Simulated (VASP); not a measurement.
Consider the following.

```xyz
2
Lattice="4.2301 0.0000 0.0000 0.0000 4.2301 0.0000 0.0000 0.0000 4.2090" Properties=species:S:1:pos:R:3 pbc="T T T"
Cs     0.0000     0.0000     0.0000
Cl     2.1150     2.1150     2.1045
```

Level of theory: PBE GGA, VASP's PBE PAW potentials (set 64) (plane waves; VASP 6.6.1). Settings: 480 eV cut-off, 6×6×6 Γ-centred mesh, Gaussian smearing of 0.050 eV, potentials Cs_sv Cl.

Unless said otherwise, spin-orbit coupling is left out, though it shifts the bands of the heavy elements here.

Problem. Predict the energy per atom (σ→0), band gap (on the k-mesh) with the smallest direct gap where there is one.

Solution. 
| Item | Result |
|---|---|
| band gap (on the k-mesh) | 4.94 eV |
| smallest direct gap (on the k-mesh) | 4.94 eV |
| energy per atom (σ→0) | -3.270 eV/atom |

Total energies compare only between runs with the same potentials, cut-off and functional.

The compound is CsCl in the CsCl type structure. This cell was strained or had an atom moved on purpose.
